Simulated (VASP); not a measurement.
The cell holds one V (bcc) (110) slab, with vacuum along c, ions free to move until forces fall under 0.03 eV/Å, no reconstruction beyond this cell, dipole correction on.

```
V
1.0
    2.59325     0.00000     0.00000
   -0.86442     2.44494     0.00000
    0.00000     0.00000    25.41081
V
5
Direct
  0.50000   0.50000   0.33816
  0.00000   0.00000   0.41665
  0.50000   0.50000   0.50000
  0.00000   0.00000   0.58335
  0.50000   0.50000   0.66184
```

Level of theory: PBE GGA, VASP's PBE PAW potentials (set 64) (plane waves; VASP). Settings: 400 eV cut-off, 11×11×1 Γ-centred mesh, first-order Methfessel-Paxton smearing of 0.10 eV, potentials V_sv.

Slab and bulk use different k-meshes, so the surface energy is good to a few per cent at best.

Predict its surface energy, work function, band gap (on the k-mesh).

The surface energy comes out as 2.40 J/m^2, the work function is 4.74 eV and the band gap (on the k-mesh) is none (metal, semimetal or under 0.01 eV).

The cell is a thin slab with vacuum, built from V (bcc): (110) face. The run is not spin-polarised, so no magnetic state was tried.
